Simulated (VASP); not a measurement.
# CrB2: magnetic orders

Aim: compare collinear orders of CrB2. The start is a cell from a database of measured crystal structures.

Program: VASP 6.6.1. Level of theory: PBEsol, spin-polarised, from parallel moments; plane waves and PAW (Cr_pv, B), in the first sound run; inputs show where later runs differ. Results are calculated unless marked as measured.

## Step 1: Set-up

The structure is hexagonal, space group P6/mmm (No. 191). Conventional cell: a = 2.970 Å, b = 2.970 Å, c = 3.070 Å, α = 90.00°, β = 90.00°, γ = 120.00°. Nearest to Cr lie 12 B at 2.30 Å. B has 3 B at 1.71 Å and 6 Cr at 2.30 Å nearest. Farther neighbours are not listed.

Structure file:

```xyz
3
Lattice="2.9700 0.0000 0.0000 -1.4850 2.5721 0.0000 0.0000 0.0000 3.0700" Properties=species:S:1:pos:R:3 pbc="T T T"
Cr    0.0000    0.0000    0.0000
B     0.0000    1.7147    1.5350
B     1.4850    0.8574    1.5350
```

## Step 2: Magnetic order, 3 atoms, start order ferro

Each run starts from other signs of the moments at the same geometry and cutoff; gentle mixing helps it keep them. Any wave vector in a name is a fraction of the reciprocal vectors of the first cell as typed.

Input file INCAR:

```
SYSTEM = CrB2
PREC = Accurate
ENCUT = 390
EDIFF = 1E-06
NELM = 150
ISMEAR = -1
SIGMA = 0.05
LREAL = .FALSE.
ALGO = Normal
GGA = PS
NBANDS = 16
ISPIN = 2
MAGMOM = 2.5 0 0
LMAXMIX = 4
LORBIT = 11
LWAVE = .FALSE.
LCHARG = .TRUE.
KPAR = 4
AMIX = 0.2
BMIX = 1E-04
AMIX_MAG = 0.8
BMIX_MAG = 1E-04
```

Input file POSCAR:

```
CrB2
1.0
    2.9700000000      0.0000000000      0.0000000000
   -1.4850000000      2.5720954492      0.0000000000
    0.0000000000      0.0000000000      3.0700000000
Cr B
1 2
Direct
    0.0000000000      0.0000000000      0.0000000000
    0.3333333333      0.6666666667      0.5000000000
    0.6666666667      0.3333333333      0.5000000000
```

Input file KPOINTS:

```
Automatic mesh
0
Gamma
14 14 12
0 0 0
```

PAW data sets: Cr_pv and B (PBE family, release 64).

Command:

```console
$ mpirun -np 4 vasp_std
```

Output:

```text
[banner, memory and clock lines left out]
running    4 mpi-ranks, on    1 nodes
 distrk:  each k-point on    1 cores,    4 groups
 distr:  one band on    1 cores,    1 groups

 POSCAR found type information on POSCAR CrB
 POSCAR found :  2 types and       3 ions
|                                                                             |
|               ----> ADVICE to this user running VASP <----                  |
|                                                                             |
|     You enforced a specific xc type in the INCAR file but a different       |
|     [... a line on the potential file left out ...]
|     I HOPE YOU KNOW WHAT YOU ARE DOING!                                     |
|                                                                             |

 LDA part: xc-table for (Slater+PW92), standard interpolation
 POSCAR, INCAR and KPOINTS ok, starting setup
 FFT: planning ... GRIDC
 FFT: planning ... GRID_SOFT
 FFT: planning ... GRID
 WAVECAR not read
 entering main loop
       N       E                     dE             d eps       ncg     rms          rms(c)
DAV:   1     0.963706521764E+02    0.96371E+02   -0.79991E+03 10824   0.951E+02
DAV:   2    -0.278433498472E+02   -0.12421E+03   -0.11981E+03 11664   0.289E+02
DAV:   3    -0.311551752015E+02   -0.33118E+01   -0.32637E+01 14400   0.511E+01
DAV:   4    -0.311828317043E+02   -0.27657E-01   -0.27641E-01 12640   0.457E+00
DAV:   5    -0.311833034605E+02   -0.47176E-03   -0.47175E-03 14888   0.471E-01    0.249E+01
DAV:   6    -0.253921955788E+02    0.57911E+01   -0.23208E+01 12488   0.474E+01    0.622E+00
DAV:   7    -0.254222379004E+02   -0.30042E-01   -0.69270E-01 11928   0.797E+00    0.534E+00
DAV:   8    -0.254034029643E+02    0.18835E-01   -0.33861E-02 14296   0.152E+00    0.338E+00
DAV:   9    -0.253924857183E+02    0.10917E-01   -0.41371E-02 11208   0.254E+00    0.865E-01
DAV:  10    -0.253944229109E+02   -0.19372E-02   -0.39521E-03 12600   0.676E-01    0.293E-01
DAV:  11    -0.253939399248E+02    0.48299E-03   -0.15622E-03 12560   0.304E-01    0.164E-01
DAV:  12    -0.253938900443E+02    0.49881E-04   -0.41700E-04 11272   0.256E-01    0.543E-02
DAV:  13    -0.253938870815E+02    0.29628E-05   -0.41194E-05 13384   0.557E-02    0.265E-02
DAV:  14    -0.253938850226E+02    0.20589E-05   -0.14991E-05 13520   0.307E-02    0.143E-02
DAV:  15    -0.253938856683E+02   -0.64577E-06   -0.18444E-06 10080   0.123E-02
   1 F= -.25393886E+02 E0= -.25384716E+02  d E =-.183400E-01  mag=     1.1086
```

Wall time 25 s (4 MPI ranks of Intel Xeon Platinum 8488C (Sapphire Rapids), shared host); peak memory 0.69 GiB; 94 s of CPU time.

The logs omit lines about the potential files and the build; timing stands in the text.

From OUTCAR (step 2):

```text
ion  position               nearest neighbor table
   1  0.000  0.000  0.000-   2 2.30   3 2.30   2 2.30   3 2.30   2 2.30   2 2.30   3 2.30   3 2.30
                             3 2.30   3 2.30   2 2.30   2 2.30
   2  0.333  0.667  0.500-   3 1.71   3 1.71   3 1.71   1 2.30   1 2.30   1 2.30   1 2.30   1 2.30
                             1 2.30
   3  0.667  0.333  0.500-   2 1.71   2 1.71   2 1.71   1 2.30   1 2.30   1 2.30   1 2.30   1 2.30
                             1 2.30

  LATTYP: Found a hexagonal cell.
 ALAT       =     2.9700000000
 C/A-ratio  =     1.0336700337

 Subroutine GETGRP returns: Found 24 space group operations
 (whereof 24 operations were pure point group operations)

The static configuration has the point symmetry D_6h.

 Found    168 irreducible k-points:

   k-points           NKPTS =    168   k-points in BZ     NKDIM =    168   number of bands    NBANDS=     16

   dimension x,y,z NGX =    20 NGY =   20 NGZ =   20
   dimension x,y,z NGXF=    40 NGYF=   40 NGZF=   40

   ENCUT  =  390.0 eV  28.66 Ry    5.35 a.u.   4.78  4.78  4.94*2*pi/ulx,y,z

   NELECT =      18.0000    total number of electrons

 k-points in reciprocal lattice and weights: Automatic mesh
   0.00000000  0.00000000  0.00000000       0.000
   0.07142857  0.00000000  0.00000000       0.003
   0.14285714 -0.00000000  0.00000000       0.003
   0.21428571 -0.00000000  0.00000000       0.003
   0.28571429 -0.00000000  0.00000000       0.003
   0.35714286 -0.00000000  0.00000000       0.003
   0.42857143 -0.00000000  0.00000000       0.003
   0.50000000 -0.00000000  0.00000000       0.001
   0.07142857  0.07142857  0.00000000       0.003
[...]
0.28571429  0.28571429  0.50000000       0.003
   0.35714286  0.28571429  0.50000000       0.003

 average (electrostatic) potential at core
       1 -66.5397       2 -22.7087       3 -22.7087

 E-fermi :  10.2584

 spin component 1
 k-point     1 :       0.0000    0.0000    0.0000
  band No.  band energies     occupation
    ...
      6       6.4308      1.00000
      7       6.5997      1.00000
      8       7.4695      1.00000
      9       9.7794      0.99993
     10       9.7794      0.99993
     11      12.3685      0.00000
     12      12.3685      0.00000
     13      15.4862      0.00000
     14      15.4862      0.00000
     15      16.6172      0.00000
    ...

 k-point     2 :       0.0714    0.0000    0.0000
  band No.  band energies     occupation
    ...
      6       6.4378      1.00000
      7       6.6352      1.00000
      8       7.3184      1.00000
      9       9.7602      0.99995
     10      10.0377      0.98805
     11      11.9638      0.00000
     12      12.0032      0.00000
     13      15.8483      0.00000
     14      16.0883      0.00000
     15      16.6175      0.00000
    ...

 k-point     3 :       0.1429   -0.0000    0.0000
  band No.  band energies     occupation
    ...
      5       5.5522      1.00000
      6       6.4485      1.00000
      7       6.7251      1.00000
      8       7.0052      1.00000
      9       9.7071      0.99998
     10      10.6606      0.00032
     11      11.2322      0.00000
     12      11.3536      0.00000
     13      16.4019      0.00000
     14      16.6201      0.00000
    ...

 k-point     4 :       0.2143   -0.0000    0.0000
  band No.  band energies     occupation
    ...
      5       4.5961      1.00000
      6       6.4377      1.00000
      7       6.6946      1.00000
      8       6.7983      1.00000
      9       9.6313      1.00000
     10      10.6635      0.00030
     11      10.8095      0.00002
     12      11.4454      0.00000
     13      16.6119      0.00000
     14      16.7911      0.00000
    ...

 k-point     5 :       0.2857   -0.0000    0.0000
  band No.  band energies     occupation
    ...
      5       3.4594      1.00000
      6       6.3880      1.00000
      7       6.4497      1.00000
      8       6.7779      1.00000
      9       9.5486      1.00000
     10      10.4329      0.02962
     11      10.4673      0.01509
     12      12.2594      0.00000
     13      16.6146      0.00000
     14      17.0395      0.00000
    ...

 k-point     6 :       0.3571   -0.0000    0.0000
  band No.  band energies     occupation
    ...
      5       2.2486      1.00000
      6       6.2834      1.00000
      7       6.3098      1.00000
      8       6.6669      1.00000
      9       9.4752      1.00000
     10      10.3062      0.27777
     11      10.5000      0.00790
     12      12.9799      0.00000
     13      16.5075      0.00000
     14      16.6150      0.00000
    ...

  Total       -1.4973463     -1.4973463     -2.2803796      0.0000000      0.0000000     -0.0000000
  in kB     -102.2941842   -102.2941842   -155.7886544      0.0000000      0.0000000     -0.0000000
  external PRESSURE =    -120.1256743 kB  Pullay stress =       0.0000000 kB

  energy-cutoff  :      390.00
  volume of cell :       23.45
      direct lattice vectors                 reciprocal lattice vectors
     2.970000000  0.000000000  0.000000000     0.336700337  0.194394030  0.000000000
    -1.485000000  2.572095449  0.000000000     0.000000000  0.388788060  0.000000000
     0.000000000  0.000000000  3.070000000     0.000000000  0.000000000  0.325732899

 POSITION                                       TOTAL-FORCE (eV/Angst)
 -----------------------------------------------------------------------------------
      0.00000      0.00000      0.00000         0.000000      0.000000      0.000000
     -0.00000      1.71473      1.53500         0.000000     -0.000000      0.000000
      1.48500      0.85737      1.53500        -0.000000      0.000000      0.000000
 -----------------------------------------------------------------------------------
    total drift:                               -0.000000      0.000000      0.000000

  FREE ENERGIE OF THE ION-ELECTRON SYSTEM (eV)
  ---------------------------------------------------
  free  energy   TOTEN  =       -25.3938856683 eV

  energy  without entropy=      -25.3755456473  energy(sigma->0) =      -25.38471566

 total charge
# of ion       s       p       d       tot
------------------------------------------
    1        0.272   6.349   4.362  10.983
    2        0.683   1.333   0.000   2.016
    3        0.683   1.333   0.000   2.016
--------------------------------------------------
tot          1.638   9.015   4.362  15.015

 magnetization (x)
# of ion       s       p       d       tot
------------------------------------------
    1        0.005   0.008   1.108   1.121
    2       -0.004  -0.014   0.000  -0.018
    3       -0.004  -0.014   0.000  -0.018
--------------------------------------------------
tot         -0.003  -0.019   1.108   1.086

[... 6 further parts left out ...]
```

The cell holds one magnetic atom, so no antiferromagnetic order fits into it. LASPH is off, so gradient terms of the non-spherical density inside the spheres are left out; for open d or f shells this can shift gaps and moments. The PAW data sets were made with PBE, which is usual practice but a small mismatch for other functionals.

Numbers from this step:

```yaml
electronic_cycles: 15
electrons: 18
free_energy_toten: -25.39 eV
energy_at_zero_smearing: -25.38 eV
fermi_energy: 10.26 eV
moment_of_the_cell_from_the_last_line_of_the_log: 1.109 μB
metallic: yes
```

Spin moment in the PAW sphere by atom:

| atom | spin moment in the PAW sphere (μB) |
| --- | --- |
| Cr1 | 1.12 |
| B2 | -0.02 |
| B3 | -0.02 |

Spin density in the ab plane at fractional z = 0.500, with atoms of B within 0.2 Å of it.

Ten even steps from '_' (-5.56 × 1e-3 e/Å³) to '@' (7.90 × 1e-3 e/Å³):
```
%%**==::..__________..::==**%%
++==::..____________..::==++**
--::..______________..::--====
....________________....::::::
__________..__________........
______________________________
______________________________
______________________________
______________________________
__........__________..________
..::::::....________________..
--====--::..______________..::
++**++==::..____________..::==
%%%%**==::..__________..::==**
@@%%++--..____________..--++%%
```
Columns run along a (3.0 Å), rows up along b (3.0 Å). Atoms in or near the plane, at fractional coordinates: B at (0.33, 0.67), B at (0.67, 0.33).

Valence density in the ab plane at fractional z = 0.500, with atoms of B within 0.2 Å of it. It is the smooth field of the valence electrons, not physical close to the nuclei.

Ten even steps from '0' (0.20 e/Å³) to '9' (0.86 e/Å³):
```
001247999742100
012468998642100
124678787642111
346774477643222
578841488754444
799744799776667
999878999987789
998778999987899
776667799744799
544445788414887
322234677447764
111124678787642
000124689986421
000124799974210
000135799753100
```
Columns run along a (3.0 Å), rows up along b (3.0 Å). Atoms in or near the plane, at fractional coordinates: B at (0.33, 0.67), B at (0.67, 0.33).

The largest moment at the end is 1.12 μB, and the moments of the cell sum to 1.11 μB.

(Part 1 of 3 ends here.)

[Lines on the potential files, build, host, timing and source positions are cut from VASP's logs without a mark.]

[Logs are printed without paths, hosts, clocks, repeated set-up lines and the standing remarks that a program may print on its own settings, such as how far it seeks lower states.]

[Hosts, paths, dates, database ids (printed as entryN), source tags and the programs' standing remarks are cut or masked in the printed files.]

[Runs that stopped without an error message from VASP are left out.]

[In band tables of VASP the shares of atoms and orbitals are scaled to a sum of 1 inside the atoms' spheres.]
